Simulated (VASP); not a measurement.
All values below come from PBE GGA, VASP's PBE PAW potentials (set 64) (plane waves; VASP).

VASP input:

POSCAR:
```
Ag16
1.0
  5.8654118103   0.0000000000   0.0000000000
  2.9327064122   5.0795965269   0.0000000000
  0.0000000000   0.0000000000  21.3803622366
Ag
16
Direct
  0.0000000000   0.0000000000   0.3337861960
  0.5000000000   0.0000000000   0.3337861960
  0.0000000000   0.5000000000   0.3337861960
  0.5000000000   0.5000000000   0.3337861960
  0.1666670000   0.1666670000   0.4449371202
  0.6666670000   0.1666670000   0.4449371202
  0.1666670000   0.6666670000   0.4449371202
  0.6666670000   0.6666670000   0.4449371202
  0.8333330000   0.3333330000   0.5550628798
  0.3333330000   0.3333330000   0.5550628798
  0.8333330000   0.8333330000   0.5550628798
  0.3333330000   0.8333330000   0.5550628798
  0.0000000000   0.0000000000   0.6662138040
  0.5000000000   0.0000000000   0.6662138040
  0.0000000000   0.5000000000   0.6662138040
  0.5000000000   0.5000000000   0.6662138040
```

INCAR:
```
ALGO = Normal
DIPOL = 0.5 0.5 0.5
EDIFF = 1E-6
ENCUT = 400
GGA = PE
IDIPOL = 3
ISMEAR = 1
LASPH = T
LCHARG = F
LDIPOL = T
LMAXMIX = 4
LORBIT = 11
LREAL = F
LVHAR = T
LWAVE = F
NELM = 100
NELMIN = 4
PREC = Normal
SIGMA = 0.1
SYSTEM = Ag16
```

**KPOINTS**
```
Automatic mesh
0
Gamma
5 5 1
0 0 0
```

POTCAR, in this order: Ag (PBE.64 set). Program: vasp_std. Read from the step before: WAVECAR.

Output

File OSZICAR:
```
       N       E                     dE             d eps       ncg     rms          rms(c)
DAV:   1    -0.405636421921E+02   -0.40564E+02   -0.68279E-05  1060   0.227E-02    0.868E-03
DAV:   2    -0.405636320158E+02    0.10176E-04   -0.17795E-05  1052   0.271E-02    0.419E-03
DAV:   3    -0.405636318990E+02    0.11679E-06   -0.36995E-06   893   0.135E-02    0.194E-03
DAV:   4    -0.405636320190E+02   -0.11999E-06   -0.40788E-07   612   0.208E-03
   1 F= -.40563632E+02 E0= -.40561484E+02  d E =-.644525E-02
```

File OUTCAR:
```
------------------------ aborting loop because EDIFF is reached ----------------------------------------
  FORCE on cell =-STRESS in cart. coord.  units (eV):
  Direction    XX          YY          ZZ          XY          YZ          ZX
  --------------------------------------------------------------------------------------
  Total       -2.8260907     -2.8260916     -0.7797479     -0.0000003      0.0000000      0.0000000
  in kB       -7.1081058     -7.1081083     -1.9612005     -0.0000007      0.0000000      0.0000000
  external PRESSURE =      -5.3924716 kB  Pullay stress =       0.0000000 kB
  volume of cell :      637.00
      direct lattice vectors                 reciprocal lattice vectors
     5.865411810  0.000000000  0.000000000     0.170491013 -0.098433032  0.000000000
     2.932706412  5.079596527  0.000000000     0.000000000  0.196866030  0.000000000
     0.000000000  0.000000000 21.380362237     0.000000000  0.000000000  0.046771892
 POSITION                                       TOTAL-FORCE (eV/Angst)
 -----------------------------------------------------------------------------------
      0.00000      0.00000      7.13647        -0.000000     -0.000000     -0.001946
      2.93271      0.00000      7.13647         0.000000     -0.000000     -0.001946
      1.46635      2.53980      7.13647        -0.000000     -0.000000     -0.001946
      4.39906      2.53980      7.13647         0.000000     -0.000000     -0.001946
      1.46636      0.84660      9.51292        -0.000000      0.000000      0.004822
      4.39906      0.84660      9.51292        -0.000000      0.000000      0.004822
      2.93271      3.38640      9.51292        -0.000000      0.000000      0.004822
      5.86542      3.38640      9.51292        -0.000000      0.000000      0.004822
      5.86541      1.69320     11.86745         0.000000      0.000000     -0.004822
      2.93270      1.69320     11.86745         0.000000      0.000000     -0.004822
      7.33176      4.23300     11.86745         0.000000     -0.000000     -0.004822
      4.39906      4.23300     11.86745         0.000000     -0.000000     -0.004822
      0.00000      0.00000     14.24389         0.000000     -0.000000      0.001946
      2.93271      0.00000     14.24389         0.000000     -0.000000      0.001946
      1.46635      2.53980     14.24389         0.000000     -0.000000      0.001946
      4.39906      2.53980     14.24389         0.000000     -0.000000      0.001946
 -----------------------------------------------------------------------------------
    total drift:                                0.000000      0.000000      0.000000
  FREE ENERGIE OF THE ION-ELECTRON SYSTEM (eV)
  ---------------------------------------------------
  free  energy   TOTEN  =       -40.5636320190 eV

  energy  without entropy=      -40.5571867688  energy(sigma->0) =      -40.56148360

 total charge

# of ion       s       p       d       tot
------------------------------------------
    1        0.413   0.203   9.180   9.796
    2        0.413   0.203   9.180   9.796
    3        0.413   0.203   9.180   9.796
    4        0.413   0.203   9.180   9.796
    5        0.410   0.273   9.165   9.848
    6        0.410   0.273   9.165   9.848
    7        0.410   0.273   9.165   9.848
    8        0.410   0.273   9.165   9.848
    9        0.410   0.273   9.165   9.848
   10        0.410   0.273   9.165   9.848
   11        0.410   0.273   9.165   9.848
   12        0.410   0.273   9.165   9.848
   13        0.413   0.203   9.180   9.796
   14        0.413   0.203   9.180   9.796
   15        0.413   0.203   9.180   9.796
   16        0.413   0.203   9.180   9.796
--------------------------------------------------
tot          6.586   3.806 146.764 157.156
```
(Selected blocks of OUTCAR.)

The cell is a thin slab with vacuum, built from Ag (fcc): (111) face.
